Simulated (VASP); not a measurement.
Consider the following.

```xyz
4
Lattice="2.0345 -3.5239 0.0000 2.0345 3.5239 0.0000 0.0000 0.0000 5.5534" Properties=species:S:1:pos:R:3 pbc="T T T"
Mn     0.0000     0.0000     2.7767
Mn     0.0000     0.0000     0.0000
Sb     2.0345     1.1746     1.3884
Sb     2.0345    -1.1746     4.1651
```
Starting moments (μB, in the order of the record's atoms Mn Mn Sb Sb): 3.5 3.5 -0.1 -0.1.

Calculation: MS2 meta-GGA, VASP's PBE PAW potentials (set 64) (plane waves; VASP 6.6.1). Settings: 520 eV cut-off, 10×10×6 Γ-centred mesh, tetrahedra with Blöchl corrections, potentials Mn_pv Sb.

The cores are frozen, which limits the accuracy of field gradients.

**Question.** Give the principal components of the electric field gradient (V/Å²) and the asymmetry η at each nucleus.

**Answer.** 
```csv
atom,Vxx,Vyy,Vzz,η
Mn1,21.8,21.8,-43.6,0.00
Mn2,21.8,21.8,-43.6,0.00
Sb3,-29.3,-29.3,58.5,0.00
Sb4,-29.3,-29.3,58.5,0.00
```

The compound is MnSb in the NiAs type structure. It was relaxed first, which changed the volume by -7 %.
